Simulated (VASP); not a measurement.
# AgAu (P4/mmm) in VASP: settings compared

Aim: see how the results for AgAu move with the level of theory and the settings. Levels: BLYP, PBE, r2SCAN. Tasks: single point, relaxation of cell and atoms.

Everything below comes from runs of VASP 6.6.1. Logs are shortened: lines on timing, memory, paths and dates and some standing lists are left out, and cuts for length are marked.

## (1) The cell of the first run

The structure is tetragonal, space group P4/mmm (No. 123). Conventional cell: a = 2.984 Å, b = 2.984 Å, c = 4.336 Å, α = 90.00°, β = 90.00°, γ = 90.00°. Within 3.9 Å of Ag (site symmetry 4/mmm) lie 4 Ag at 2.98 Å and 8 Au at 3.02 Å. Within 3.9 Å of Au (site symmetry 4/mmm) lie 4 Au at 2.98 Å and 8 Ag at 3.02 Å.

## (2) Single point, BLYP

INCAR reads:

```
PREC = Accurate ; ENCUT = 500
EDIFF = 1E-6 ; ISMEAR = -1
SIGMA = 0.05 ; LREAL = F
LASPH = T ; NELM = 120
ALGO = Normal ; ISIF = 2
LWAVE = F ; LCHARG = F
GGA = B5 ; ALDAX = 1.0
AGGAX = 1.0 ; AGGAC = 1.0
ALDAC = 0.0 ; NBANDS = 18
GGA_COMPAT = F
```

KPOINTS reads:

```
Automatic mesh
0
Gamma
  9 9 6
```

POSCAR reads:

```
AgAu
1.0
    2.9835879592      0.0000000000      0.0000000000
    0.0000000000      2.9835879592      0.0000000000
    0.0000000000      0.0000000000      4.3355238516
Ag Au
1 1
Direct
    0.0000000000      0.0000000000      0.0000000000
    0.5000000000      0.5000000000      0.5000000000
```

Potentials or basis: VASP PAW PBE potentials, release 64 (Ag, Au).

The run is started by

```
cat potpaw_PBE.64/Ag/POTCAR potpaw_PBE.64/Au/POTCAR > POTCAR
mpirun -np 1 vasp_std > vasp.out
```

OUTCAR:

```text
PREC = Accurate
   ENCUT = 500
   EDIFF = 1E-6
   ISMEAR = -1
   LREAL = F
   LASPH = T
   NELM = 120
   ISIF = 2
   GGA = B5

 ion  position               nearest neighbor table
   1  0.000  0.000  0.000-   2 3.02   2 3.02   2 3.02   2 3.02   2 3.02   2 3.02   2 3.02   2 3.02

   2  0.500  0.500  0.500-   1 3.02   1 3.02   1 3.02   1 3.02   1 3.02   1 3.02   1 3.02   1 3.02

  LATTYP: Found a simple tetragonal cell.
 ALAT       =     2.9835879592
 C/A-ratio  =     1.4531241951

  Lattice vectors:

 A1 = (   2.9835879592,   0.0000000000,   0.0000000000)
 A2 = (   0.0000000000,   2.9835879592,   0.0000000000)
 A3 = (   0.0000000000,   0.0000000000,   4.3355238516)

Analysis of symmetry for initial positions (statically):
=====================================================================
 Subroutine PRICEL returns:
 Original cell was already a primitive cell.

 Routine SETGRP: Setting up the symmetry group for a
 simple tetragonal supercell.

 Subroutine GETGRP returns: Found 16 space group operations
 (whereof 16 operations were pure point group operations)
 out of a pool of 16 trial point group operations.

The static configuration has the point symmetry D_4h.

Analysis of symmetry for dynamics (positions and initial velocities):
=====================================================================
 Subroutine PRICEL returns:
 Original cell was already a primitive cell.

 Routine SETGRP: Setting up the symmetry group for a
 simple tetragonal supercell.

 Subroutine GETGRP returns: Found 16 space group operations
 (whereof 16 operations were pure point group operations)
 out of a pool of 16 trial point group operations.

The dynamic configuration has the point symmetry D_4h.

 Subroutine INISYM returns: Found 16 space group operations
 (whereof 16 operations are pure point group operations),
 and found     1 'primitive' translations

----------------------------------------------------------------------------------------

                                     Primitive cell

  volume of cell :      38.5940

  direct lattice vectors                    reciprocal lattice vectors
     2.983587959  0.000000000  0.000000000     0.335166924  0.000000000  0.000000000
     0.000000000  2.983587959  0.000000000     0.000000000  0.335166924  0.000000000
     0.000000000  0.000000000  4.335523852     0.000000000  0.000000000  0.230652635

  length of vectors
     2.983587959  2.983587959  4.335523852     0.335166924  0.335166924  0.230652635

  position of ions in fractional coordinates (direct lattice)
     0.000000000  0.000000000  0.000000000
     0.500000000  0.500000000  0.500000000

  ion indices of the primitive-cell ions
   primitive index   ion index
                 1           1
                 2           2

----------------------------------------------------------------------------------------

 KPOINTS: Automatic mesh

Automatic generation of k-mesh.
 Grid dimensions read from file:
 generate k-points for:    9    9    6

 Generating k-lattice:

  Cartesian coordinates                     Fractional coordinates (reciprocal lattice)
     0.037240769  0.000000000  0.000000000     0.111111111  0.000000000  0.000000000
     0.000000000  0.037240769  0.000000000     0.000000000  0.111111111  0.000000000
     0.000000000  0.000000000  0.038442106     0.000000000  0.000000000  0.166666667

  Length of vectors
     0.037240769  0.037240769  0.038442106

  Shift w.r.t. Gamma in fractional coordinates (k-lattice)
     0.000000000  0.000000000  0.000000000

 Subroutine IBZKPT returns following result:
 ===========================================

 Found     60 irreducible k-points:

 Following reciprocal coordinates:
            Coordinates               Weight
  0.000000  0.000000  0.000000      1.000000
  0.111111  0.000000  0.000000      4.000000
  0.222222  0.000000  0.000000      4.000000
  0.333333  0.000000  0.000000      4.000000
  0.444444  0.000000  0.000000      4.000000
  0.111111  0.111111  0.000000      4.000000
[... 16 lines left out ...]
  0.333333  0.111111  0.166667     16.000000
  0.444444  0.111111  0.166667     16.000000
 [... further k-points ...]
   k-points           NKPTS =     60   k-points in BZ     NKDIM =     60   number of bands    NBANDS=     18
   number of dos      NEDOS =    301   number of ions     NIONS =      2
   total plane-waves  NPLWV =  18432
   dimension x,y,z NGX =    24 NGY =   24 NGZ =   32
   dimension x,y,z NGXF=    48 NGYF=   48 NGZF=   64
   ions per type =               1   1
   NGX,Y,Z   is equivalent  to a cutoff of  13.37, 13.37, 12.27 a.u.
   NGXF,Y,Z  is equivalent  to a cutoff of  26.75, 26.75, 24.54 a.u.
 SYSTEM =  unknown system
   PREC   = accura    normal or accurate (medium, high low for compatibility)
   ISTART =      0    job   : 0-new  1-cont  2-samecut
   ICHARG =      2    charge: 1-file 2-atom 10-const
   ISPIN  =      1    spin polarized calculation?
   LNONCOLLINEAR =      F non collinear calculations
   LSORBIT =      F    spin-orbit coupling
   LASPH  =      T    aspherical Exc in radial PAW
   ENCUT  =  500.0 eV  36.75 Ry    6.06 a.u.   5.44  5.44  7.90*2*pi/ulx,y,z
   NELM   =    120;   NELMIN=  2; NELMDL= -5     # of ELM steps
   EDIFF  = 0.1E-05   stopping-criterion for ELM
   LREAL  =      F    real-space projection
   EDIFFG = 0.1E-04   stopping-criterion for IOM
   NSW    =      0    number of steps for IOM
   IBRION =     -1    ionic relax: 0-MD 1-quasi-New 2-CG
   NFREE  =      0    steps in history (QN), initial steepest desc. (CG)
   ISIF   =      2    stress and relaxation
   ISYM   =      2    0-nonsym 1-usesym 2-fastsym
   POTIM  = 0.5000    time-step for ionic-motion
   TEBEG  =    0.0;   TEEND  =   0.0 temperature during run
   PSTRESS=    0.0 pullay stress
   NELECT =      22.0000    total number of electrons
   NUPDOWN=      -1.0000    fix difference up-down
   EMIN   =  10.00;   EMAX   =-10.00  energy-range for DOS
   EFERMI =   0.00;   METHOD = LEGACY
   ISMEAR =    -1;   SIGMA  =   0.05  broadening in eV -4-tet -1-fermi 0-gaus
   EFERMI_NEDOS =   21; number of points for ismear=-14 and -15
   IALGO  =     38    algorithm
   IMIX   =      4    mixing-type and parameters
     AMIX     =   0.40;   BMIX     =  1.00
     AMIX_MAG =   1.60;   BMIX_MAG =  1.00
  volume/ion in A,a.u.               =      19.30       130.22
  Fermi-wavevector in a.u.,A,eV,Ry     =   1.357405  2.565123 25.069375  1.842547
  Thomas-Fermi vector in A             =   2.484326
   LORBIT       =      0    0 simple, 1 ext, 2 COOP (PROOUT), +10 PAW based schemes
   GGA     = B5    functional components
   LHFCALC =     F    Hartree Fock is set to
   AEXX    =    0.0000 exact exchange contribution
   IVDW    =     0    specifies the selected vdW correction
   LEPSILON=     F    determine dielectric tensor
   LRPA    =     F    only Hartree local field effects (RPA)
 non-spin polarized calculation
  energy-cutoff  :      500.00
  volume of cell :       38.59
 maximum number of plane-waves:       999
 NGX is ok and might be reduce to    24
   NGX = 11   NGY = 11   NGZ = 15

 number of electron      21.9999999 magnetization

 Free energy of the ion-electron system (eV)
  ---------------------------------------------------
  ext. energy  EPLUGINS =         0.00000000
  ---------------------------------------------------
  free energy    TOTEN  =        -4.69592171 eV

  energy without entropy =       -4.69099591  energy(sigma->0) =       -4.69345881

 E-fermi :   7.7481     XC(G=0): -11.1419

 val. band max:        7.6843017568   @ k =   0.4444   0.1111   0.5000
 cond. band min:       7.7826702407   @ k =   0.4444   0.2222   0.3333
 fundamental gap:      0.0983684840
 Fermi energy:         7.7481265659

 k-point     1 :       0.0000    0.0000    0.0000
  band No.  band energies     occupation
      1      -0.0816      2.00000
      2       1.8796      2.00000
      3       1.9863      2.00000
      4       3.2797      2.00000
      5       3.4348      2.00000
      6       3.4348      2.00000
[... 10 lines left out ...]
     17      24.0200      0.00000
     18      25.1131      0.00000

 k-point     2 :       0.1111    0.0000    0.0000
  band No.  band energies     occupation
      1       0.1689      2.00000
      2       1.9888      2.00000
      3       2.1320      2.00000
      4       3.3635      2.00000
      5       3.3735      2.00000
      6       3.4922      2.00000
[... 10 lines left out ...]
     17      24.0888      0.00000
     18      24.8985      0.00000

 k-point     3 :       0.2222    0.0000    0.0000
  band No.  band energies     occupation
      1       0.8581      2.00000
      2       2.2007      2.00000
      3       2.5937      2.00000
      4       3.1950      2.00000
      5       3.5578      2.00000
      6       3.6544      2.00000
[... 10 lines left out ...]
     17      22.3142      0.00000
     18      24.4763      0.00000

 k-point     4 :       0.3333    0.0000    0.0000
  band No.  band energies     occupation
      1       1.7585      2.00000
      2       2.4845      2.00000
      3       3.0345      2.00000
      4       3.1272      2.00000
      5       3.5962      2.00000
      6       3.6345      2.00000
[... 375 lines left out ...]
      4       3.1308      2.00000
      5       3.6254      2.00000
      6       3.6569      2.00000
[... 10 lines left out ...]
     17      23.3448      0.00000
     18      24.3527      0.00000

 k-point    23 :       0.3333    0.1111    0.1667
  band No.  band energies     occupation
      1       1.8926      2.00000
      2       2.6143      2.00000
      3       2.9432      2.00000
      4       3.2014      2.00000
      5       3.4792      2.00000
      6       3.5951      2.00000
[... 10 lines left out ...]
     17      22.2670      0.00000
     18      23.8789      0.00000

 k-point    24 :       0.4444    0.1111    0.1667
  band No.  band energies     occupation
      1       2.1829      2.00000
      2       2.5407      2.00000
      3       3.0264      2.00000
      4       3.2727      2.00000
      5       3.4106      2.00000
      6       3.6567      2.00000
[... 10 lines left out ...]
     17      21.0181      0.00000
     18      22.5913      0.00000

 [... further k-points ...]

------------------------ aborting loop because EDIFF is reached ----------------------------------------

  FORCE on cell =-STRESS in cart. coord.  units (eV):
  Direction    XX          YY          ZZ          XY          YZ          ZX
  --------------------------------------------------------------------------------------
  -------------------------------------------------------------------------------------
  Total        0.0694511      0.0694511      0.0593369      0.0000000      0.0000000      0.0000000
  in kB        2.8831704      2.8831704      2.4632938      0.0000000      0.0000000      0.0000000
  external PRESSURE =       2.7432115 kB  Pullay stress =       0.0000000 kB

 VOLUME and BASIS-vectors are now :
 -----------------------------------------------------------------------------
  energy-cutoff  :      500.00
  volume of cell :       38.59
      direct lattice vectors                 reciprocal lattice vectors
     2.983587959  0.000000000  0.000000000     0.335166924  0.000000000  0.000000000
     0.000000000  2.983587959  0.000000000     0.000000000  0.335166924  0.000000000
     0.000000000  0.000000000  4.335523852     0.000000000  0.000000000  0.230652635

 POSITION                                       TOTAL-FORCE (eV/Angst)
 -----------------------------------------------------------------------------------
      0.00000      0.00000      0.00000         0.000000      0.000000      0.000000
      1.49179      1.49179      2.16776         0.000000      0.000000      0.000000
 -----------------------------------------------------------------------------------
    total drift:                                0.000000      0.000000     -0.000000

  FREE ENERGIE OF THE ION-ELECTRON SYSTEM (eV)
  ---------------------------------------------------
  free  energy   TOTEN  =        -4.6959217067 eV

  energy  without entropy=       -4.6909959100  energy(sigma->0) =       -4.69345881
```

It took 45 s on 1 thread of AMD EPYC 7R43 (Zen 3), shared host; peak memory 0.14 GiB.

Results:

```
Free energy            : -4.6959 eV
Pressure               : 0.3 GPa
Band gap on the k mesh : zero (bands 11 and 12 overlap by 5.59 eV)
```

Levels at points of the mesh, in eV from the Fermi level:
| k point | band 7 | band 8 | band 9 | band 10 | band 11 | band 12 | band 13 | band 14 | band 15 | band 16 |
| --- | --- | --- | --- | --- | --- | --- | --- | --- | --- | --- |
| (0.00, 0.00, 0.00) | -3.44 | -3.44 | -2.34 | -2.27 | -2.27 | 1.34 | 4.98 | 10.11 | 10.11 | 15.39 |
| (0.00, 0.00, 0.50) | -3.65 | -3.63 | -3.33 | -3.13 | -3.13 | -2.47 | 13.49 | 13.49 | 14.12 | 14.12 |

Caveat: the PAW data sets were made with another functional, which shifts forces and pressure a little; spin-orbit coupling is left out, which moves the levels of the heavy elements.

## (3) Single point, PBE

This run uses another cell than the first one, of 20.08 Å³/atom.

INCAR reads:

```
PREC = Accurate
ENCUT = 500
EDIFF = 1E-6
ISMEAR = 0
SIGMA = 0.012
LREAL = False
LASPH = True
NELM = 120
ALGO = Normal
ISIF = 2
LWAVE = False
LCHARG = True
GGA = PE
LELF = True
LVHAR = True
NBANDS = 18
GGA_COMPAT = False
```

KPOINTS is that of step 2.

POSCAR reads:

```
AgAu
1.0
    3.0573803200      0.0000000000      0.0000000000
    0.0000000000      3.0573803200      0.0000000000
    0.0000000000      0.0000000000      4.2952929800
Ag Au
1 1
Direct
    0.0000000000      0.0000000000      0.0000000000
    0.5000000000      0.5000000000      0.5000000000
```

Potentials or basis: VASP PAW PBE potentials, release 64 (Ag, Au).

The run is started by

```
cat potpaw_PBE.64/Ag/POTCAR potpaw_PBE.64/Au/POTCAR > POTCAR
mpirun -np 1 vasp_std > vasp.out
```

OUTCAR:

```text
PREC = Accurate
   ENCUT = 500
   EDIFF = 1E-6
   ISMEAR = 0
   LREAL = False
   LASPH = True
   NELM = 120
   ISIF = 2
   GGA = PE

 ion  position               nearest neighbor table
   1  0.000  0.000  0.000-   2 3.05   2 3.05   2 3.05   2 3.05   2 3.05   2 3.05   2 3.05   2 3.05

   2  0.500  0.500  0.500-   1 3.05   1 3.05   1 3.05   1 3.05   1 3.05   1 3.05   1 3.05   1 3.05

  LATTYP: Found a simple tetragonal cell.
 ALAT       =     3.0573803200
 C/A-ratio  =     1.4048932519

  Lattice vectors:

 A1 = (   3.0573803200,   0.0000000000,   0.0000000000)
 A2 = (   0.0000000000,   3.0573803200,   0.0000000000)
 A3 = (   0.0000000000,   0.0000000000,   4.2952929800)

Analysis of symmetry for initial positions (statically):
=====================================================================
 Subroutine PRICEL returns:
 Original cell was already a primitive cell.

 Routine SETGRP: Setting up the symmetry group for a
 simple tetragonal supercell.

 Subroutine GETGRP returns: Found 16 space group operations
 (whereof 16 operations were pure point group operations)
 out of a pool of 16 trial point group operations.
[... 160 lines left out ...]
  free energy    TOTEN  =        -5.91462476 eV

  energy without entropy =       -5.91429543  energy(sigma->0) =       -5.91446010

 E-fermi :   6.6510     XC(G=0): -11.5051

 val. band max:        6.6185164670   @ k =   0.4444   0.1111   0.5000
 cond. band min:       6.6521527451   @ k =   0.4444   0.3333   0.1667
 fundamental gap:      0.0336362782
 Fermi energy:         6.6510389829

 k-point     1 :       0.0000    0.0000    0.0000
  band No.  band energies     occupation
      1      -0.8628      2.00000
      2       1.1293      2.00000
      3       1.2437      2.00000
      4       2.5437      2.00000
      5       2.5437      2.00000
      6       2.5892      2.00000
[... 481 lines left out ...]
      5       2.5943      2.00000
      6       2.7911      2.00000
[... 10 lines left out ...]
     17      19.3665      0.00000
     18      20.7779      0.00000

 [... further k-points ...]

------------------------ aborting loop because EDIFF is reached ----------------------------------------

  FORCE on cell =-STRESS in cart. coord.  units (eV):
  Direction    XX          YY          ZZ          XY          YZ          ZX
  --------------------------------------------------------------------------------------
  -------------------------------------------------------------------------------------
  Total       -2.5211279     -2.5211279     -2.1676098      0.0000000      0.0000000     -0.0000000
  in kB     -100.6036499   -100.6036499    -86.4967839      0.0000000      0.0000000     -0.0000000
  external PRESSURE =     -95.9013612 kB  Pullay stress =       0.0000000 kB

 VOLUME and BASIS-vectors are now :
 -----------------------------------------------------------------------------
  energy-cutoff  :      500.00
  volume of cell :       40.15
      direct lattice vectors                 reciprocal lattice vectors
     3.057380320  0.000000000  0.000000000     0.327077398  0.000000000  0.000000000
     0.000000000  3.057380320  0.000000000     0.000000000  0.327077398  0.000000000
     0.000000000  0.000000000  4.295292980     0.000000000  0.000000000  0.232812990

 POSITION                                       TOTAL-FORCE (eV/Angst)
 -----------------------------------------------------------------------------------
      0.00000      0.00000      0.00000         0.000000      0.000000      0.000000
      1.52869      1.52869      2.14765         0.000000      0.000000      0.000000
 -----------------------------------------------------------------------------------
    total drift:                                0.000000      0.000000     -0.000000

  FREE ENERGIE OF THE ION-ELECTRON SYSTEM (eV)
  ---------------------------------------------------
  free  energy   TOTEN  =        -5.9146247583 eV

  energy  without entropy=       -5.9142954334  energy(sigma->0) =       -5.91446010
```

stdout:

```text
POSCAR found type information on POSCAR AgAu
 POSCAR found :  2 types and       2 ions
 scaLAPACK will be used
 LDA part: xc-table for (Slater+PW92), standard interpolation
 POSCAR, INCAR and KPOINTS ok, starting setup
 FFT: planning ... GRIDC
 FFT: planning ... GRID_SOFT
 FFT: planning ... GRID
 WAVECAR not read
 entering main loop
```

Run time: 37 s. Hardware: 1 thread of AMD EPYC 7R43 (Zen 3), shared host; peak memory 0.14 GiB.

What came out:

- Free energy: -5.9146 eV
- Pressure: -9.6 GPa
- Band gap on the k mesh: zero (bands 11 and 12 overlap by 5.36 eV)

Stress tensor (GPa, compression positive):
```
-10.06   0.00   0.00
  0.00 -10.06   0.00
  0.00   0.00  -8.65
```

Caveat: the cell stands under tension; spin-orbit coupling is left out, which moves the levels of the heavy elements.

## (4) Single point, r2SCAN

This run uses another cell than the first one, of 20.08 Å³/atom.

POSCAR is that of step 3.

INCAR.step1 reads:

```
SYSTEM = AgAu
PREC = Accurate
ENCUT = 550
ISMEAR = -1
SIGMA = 0.05
LREAL = .FALSE.
LASPH = .TRUE.
NELM = 120
NBANDS = 18
GGA = PE
ALGO = Normal
EDIFF = 1E-5
LWAVE = .TRUE.
LCHARG = .FALSE.
GGA_COMPAT = .FALSE.
```

INCAR.step2 reads:

```
SYSTEM = AgAu
PREC = Accurate
ENCUT = 550
EDIFF = 1E-6
ISMEAR = -1
SIGMA = 0.05
LREAL = .FALSE.
LASPH = .TRUE.
NELM = 120
ALGO = Normal
ISIF = 2
LWAVE = .FALSE.
LCHARG = .FALSE.
METAGGA = R2SCAN
LMIXTAU = .TRUE.
NBANDS = 18
ISTART = 1
GGA_COMPAT = .FALSE.
```

KPOINTS reads:

```
Automatic mesh
0
G
  9 9 6
  0 0 0
```

The run is started by

```
cat potpaw_PBE.64/Ag/POTCAR potpaw_PBE.64/Au/POTCAR > POTCAR
cp INCAR.step1 INCAR
mpirun -np 1 vasp_std > vasp.out
cp INCAR.step2 INCAR
mpirun -np 1 vasp_std > vasp.out
```

Wall time 3.1 min (1 thread of AMD EPYC 7R43 (Zen 3), shared host); peak memory 0.16 GiB.

The run converged. Its results:

```yaml
Free_energy: -71.8862 eV
Pressure: -12.0 GPa
Band_gap_on_the_k_mesh: zero (bands 11 and 12 overlap by 5.66 eV)
```

Stress tensor (GPa, compression positive):
```
-12.36   0.00   0.00
  0.00 -12.36   0.00
  0.00   0.00 -11.35
```

Levels at points of the mesh, in eV from the Fermi level:
```tsv
k point	band 8	band 9	band 10	band 11	band 12	band 13	band 14	band 15
(0.00, 0.00, 0.00)	-3.39	-2.48	-2.37	-2.37	1.86	5.54	10.08	10.08
(0.00, 0.00, 0.50)	-3.44	-3.43	-3.24	-3.24	-2.64	13.51	13.51	14.27
```

Caveat: the cell stands under tension; the PAW data sets were made with another functional, which shifts forces and pressure a little; spin-orbit coupling is left out, which moves the levels of the heavy elements.

(Part 1 of 2 ends here.)
